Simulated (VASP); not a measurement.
VASP runs on Tb (hcp) share one base input (PBE GGA, plane waves, VASP's PBE PAW potentials (set 64)) and change the settings named in each case.

**POSCAR**
```
Tb
1
    1.7846020000    -3.1286030000     0.0000000000
    1.7846020000     3.1286030000     0.0000000000
    0.0000000000     0.0000000000     5.6184250000
Tb
2
Direct
  0.3333330000   0.6666670000   0.2500000000
  0.6742510000   0.3409170000   0.7500000000
```

**INCAR**
```
SYSTEM = Tb
PREC = Accurate
ENCUT = 400
EDIFF = 1E-6
NELM = 100
ALGO = Normal
LREAL = .FALSE.
LASPH = .TRUE.
ISMEAR = 1
SIGMA = 0.1
GGA = PE
LMAXMIX = 6
LWAVE = .FALSE.
LCHARG = .FALSE.
ISIF = 2
```

**KPOINTS**
```
Regular mesh
0
gamma
  11 11 6
0 0 0
```

POTCAR, in this order: Tb_3 (PBE.64 set). Program: vasp_std.

```json
[
 {"change": "base run", "E(σ→0) (eV/atom)": "-4.5545", "pressure (GPa)": "1.36", "largest force (eV/Å)": "0.030", "−TS (eV)": "0.0004", "irreducible k-points": "244"},
 {"change": "KPOINTS 3×3×2 Monkhorst-Pack mesh", "E(σ→0) (eV/atom)": "-4.5929", "pressure (GPa)": "0.01", "largest force (eV/Å)": "0.048", "−TS (eV)": "-0.0010", "irreducible k-points": "5"},
 {"change": "KPOINTS 6×6×3 Monkhorst-Pack mesh", "E(σ→0) (eV/atom)": "-4.5631", "pressure (GPa)": "0.55", "largest force (eV/Å)": "0.030", "−TS (eV)": "0.0034", "irreducible k-points": "36"},
 {"change": "KPOINTS 8×8×4 Monkhorst-Pack mesh", "E(σ→0) (eV/atom)": "-4.5586", "pressure (GPa)": "1.01", "largest force (eV/Å)": "0.051", "−TS (eV)": "0.0038", "irreducible k-points": "64"},
 {"change": "KPOINTS 9×9×5 Monkhorst-Pack mesh", "E(σ→0) (eV/atom)": "?", "pressure (GPa)": "?", "largest force (eV/Å)": "0.046", "−TS (eV)": "0.0041", "irreducible k-points": "123"}
]
```

Question: What belongs in the gaps?

Answer: 
- KPOINTS 9×9×5 Monkhorst-Pack mesh, E(σ→0) (eV/atom): -4.5559
- KPOINTS 9×9×5 Monkhorst-Pack mesh, pressure (GPa): 1.16

The 4f electrons are frozen in the core of the lanthanide potential, so the 4f levels and their magnetism are missing. The runs are not spin-polarised, though Tb is magnetic at low temperature.

Left out are runs that ran out of time, are held back, or changed the cell or the kind of run, fixed moments of cells without a moment, rows past the twelfth, gaps on odd meshes, pressures of charged cells and columns that move by less than the noise.

The compound is Tb in the hcp structure. The cell was not relaxed at this level, it is distorted from the ideal structure.
